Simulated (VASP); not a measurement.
These are PBE GGA with D3 dispersion (Becke-Johnson damping), VASP's PBE PAW potentials (set 64) (plane waves; VASP 6.6.1) values and carry that method's errors.

VASP input:

INCAR:
```
# general
SYSTEM   =  HfS2
PREC     =  Accurate
ENCUT    =  520
LREAL    =  .False.
LASPH    =  .True.

# electronic loop
EDIFF    =  1E-7
NELM     =  100
ALGO     =  Normal
LMAXMIX  =  6

# smearing
ISMEAR   =  0
SIGMA    =  0.05

# functional
GGA      =  PE
IVDW     =  12

# ions
IBRION   =  2
NSW      =  30
ISIF     =  4
EDIFFG   =  -0.01

# output
LWAVE    =  .False.
LCHARG   =  .False.
```

**KPOINTS**
```
kpoints
0
G
 7 7 4
```

POSCAR:
```
HfS2
1
    1.8189947180    -3.1505910573     0.0000000000
    1.8189947180     3.1505910573     0.0000000000
    0.0000000000     0.0000000000     5.8200371615
Hf S
1 2
Direct
  1.0000000000   0.0000000000   0.0000000000
  0.3333330000   0.6666670000   0.2519610762
  0.6666670000   0.3333330000   0.7480389238
```

POTCAR, in this order: Hf_pv S (PBE.64 set). Program: vasp_std.

The resulting files:

File OSZICAR:
```
       N       E                     dE             d eps       ncg     rms          rms(c)
DAV:   1     0.959243039412E+02    0.95924E+02   -0.11070E+04   840   0.130E+03
DAV:   2    -0.190185670758E+02   -0.11494E+03   -0.11273E+03  1085   0.264E+02
DAV:   3    -0.246527910541E+02   -0.56342E+01   -0.56232E+01  1155   0.521E+01
DAV:   4    -0.247194995898E+02   -0.66709E-01   -0.66689E-01  1141   0.665E+00
DAV:   5    -0.247210405652E+02   -0.15410E-02   -0.15409E-02  1205   0.908E-01    0.477E+01
DAV:   6    -0.229729281383E+02    0.17481E+01   -0.60559E+00   994   0.121E+01    0.364E+01
DAV:   7    -0.229143267302E+02    0.58601E-01   -0.15769E+00  1148   0.801E+00    0.410E+00
DAV:   8    -0.228753050758E+02    0.39022E-01   -0.19801E-01  1029   0.290E+00    0.168E+00
DAV:   9    -0.228713075590E+02    0.39975E-02   -0.29827E-02  1134   0.109E+00    0.714E-01
DAV:  10    -0.228714167393E+02   -0.10918E-03   -0.29261E-03  1155   0.327E-01    0.289E-01
DAV:  11    -0.228715042468E+02   -0.87507E-04   -0.36992E-04  1158   0.128E-01    0.384E-01
DAV:  12    -0.228714687387E+02    0.35508E-04   -0.14161E-04  1106   0.663E-02    0.385E-02
DAV:  13    -0.228714709213E+02   -0.21826E-05   -0.73017E-06  1127   0.203E-02    0.901E-03
DAV:  14    -0.228714710633E+02   -0.14195E-06   -0.61524E-07  1207   0.546E-03    0.388E-03
DAV:  15    -0.228714711160E+02   -0.52770E-07   -0.90128E-08   812   0.217E-03
   1 F= -.23864655E+02 E0= -.23864655E+02  d E =-.238647E+02
       N       E                     dE             d eps       ncg     rms          rms(c)
DAV:   1    -0.228791688006E+02   -0.76977E-02   -0.70624E-01   840   0.451E+00    0.107E+00
DAV:   2    -0.228809869893E+02   -0.18182E-02   -0.34299E-02   994   0.116E+00    0.599E-01
DAV:   3    -0.228808136383E+02    0.17335E-03   -0.96542E-04  1128   0.210E-01    0.258E-01
DAV:   4    -0.228807837097E+02    0.29929E-04   -0.27492E-04  1071   0.910E-02    0.936E-02
DAV:   5    -0.228807861938E+02   -0.24841E-05   -0.13681E-05  1135   0.256E-02    0.299E-02
DAV:   6    -0.228807844009E+02    0.17929E-05   -0.78779E-06  1050   0.156E-02    0.133E-02
DAV:   7    -0.228807843806E+02    0.20281E-07   -0.95815E-07  1134   0.561E-03
   2 F= -.23873381E+02 E0= -.23873381E+02  d E =-.872624E-02
       N       E                     dE             d eps       ncg     rms          rms(c)
DAV:   1    -0.228826439622E+02   -0.18596E-02   -0.50099E-01   840   0.379E+00    0.907E-01
DAV:   2    -0.228838980058E+02   -0.12540E-02   -0.24090E-02  1001   0.978E-01    0.507E-01
DAV:   3    -0.228837704345E+02    0.12757E-03   -0.71437E-04  1114   0.179E-01    0.212E-01
DAV:   4    -0.228837524724E+02    0.17962E-04   -0.18688E-04  1071   0.755E-02    0.765E-02
DAV:   5    -0.228837542925E+02   -0.18201E-05   -0.85361E-06  1127   0.206E-02    0.233E-02
DAV:   6    -0.228837531082E+02    0.11843E-05   -0.58954E-06  1022   0.135E-02    0.113E-02
DAV:   7    -0.228837531046E+02    0.35463E-08   -0.53026E-07  1057   0.435E-03
   3 F= -.23875852E+02 E0= -.23875852E+02  d E =-.111970E-01
       N       E                     dE             d eps       ncg     rms          rms(c)
DAV:   1    -0.228890570181E+02   -0.53039E-02   -0.22606E-01   840   0.330E+00    0.536E-01
DAV:   2    -0.228859655520E+02    0.30915E-02   -0.12462E-02  1099   0.747E-01    0.235E-01
DAV:   3    -0.228855330429E+02    0.43251E-03   -0.11547E-03  1128   0.202E-01    0.110E-01
DAV:   4    -0.228854255408E+02    0.10750E-03   -0.21548E-04  1103   0.903E-02    0.656E-02
DAV:   5    -0.228854028817E+02    0.22659E-04   -0.61827E-05  1050   0.487E-02    0.289E-02
DAV:   6    -0.228854042029E+02   -0.13212E-05   -0.66300E-06  1043   0.177E-02    0.133E-02
DAV:   7    -0.228854045669E+02   -0.36407E-06   -0.13302E-06  1071   0.668E-03    0.525E-03
DAV:   8    -0.228854046516E+02   -0.84640E-07   -0.14594E-07   665   0.255E-03
   4 F= -.23877236E+02 E0= -.23877236E+02  d E =-.138446E-02
       N       E                     dE             d eps       ncg     rms          rms(c)
DAV:   1    -0.228877286093E+02   -0.23240E-02   -0.11401E-01   840   0.234E+00    0.380E-01
DAV:   2    -0.228861593628E+02    0.15692E-02   -0.63065E-03  1092   0.532E-01    0.166E-01
DAV:   3    -0.228859421855E+02    0.21718E-03   -0.58449E-04  1142   0.143E-01    0.783E-02
DAV:   4    -0.228858879927E+02    0.54193E-04   -0.10541E-04  1103   0.632E-02    0.460E-02
DAV:   5    -0.228858762321E+02    0.11761E-04   -0.32856E-05  1050   0.354E-02    0.198E-02
DAV:   6    -0.228858768877E+02   -0.65565E-06   -0.33617E-06  1036   0.126E-02    0.926E-03
DAV:   7    -0.228858770501E+02   -0.16232E-06   -0.68479E-07  1036   0.481E-03    0.354E-03
DAV:   8    -0.228858770943E+02   -0.44260E-07   -0.70814E-08   511   0.182E-03
   5 F= -.23877520E+02 E0= -.23877520E+02  d E =-.166818E-02
```

OUTCAR:
```
------------------------ aborting loop because EDIFF is reached ----------------------------------------
 Edisp (eV)   -0.99164
  FORCE on cell =-STRESS in cart. coord.  units (eV):
  Direction    XX          YY          ZZ          XY          YZ          ZX
  --------------------------------------------------------------------------------------
  Total      -0.37543    -0.37543    -0.38236     0.00000    -0.00000    -0.00000
  in kB      -9.01702    -9.01702    -9.18344     0.00000    -0.00000    -0.00000
  external pressure =       -9.07 kB  Pullay stress =        0.00 kB
  volume of cell :       66.71
      direct lattice vectors                 reciprocal lattice vectors
     1.808094306 -3.131711017 -0.000000000     0.276534248 -0.159657132  0.000000000
     1.808094306  3.131711017  0.000000000     0.276534248  0.159657132  0.000000000
    -0.000000000 -0.000000000  5.890422861     0.000000000 -0.000000000  0.169767099
  FREE ENERGIE OF THE ION-ELECTRON SYSTEM (eV)
  ---------------------------------------------------
  free  energy   TOTEN  =       -23.8775198782 eV

  energy  without entropy=      -23.8775198782  energy(sigma->0) =      -23.87751988

 reached required accuracy - stopping structural energy minimisation
```
(Selected blocks of OUTCAR.)

File CONTCAR:
```
HfS2
   1.00000000000000
     1.8080943058064358   -3.1317110169710953   -0.0000000000000000
     1.8080943058064358    3.1317110169710953    0.0000000000000000
    -0.0000000000000000   -0.0000000000000000    5.8904228613771652
  Hf              S
     1     2
Direct
     0.0000000000000000    0.0000000000000000    0.0000000000000000
     0.3333330000000032    0.6666669999999968    0.2462417589104192
     0.6666669999999968    0.3333330000000032    0.7537582410895808
```

The compound is HfS2 in the 1T layered structure. This cell is one point of a volume scan, at 1.03 of the reference volume. Symmetry was kept, so distortions that lower it aren't found.
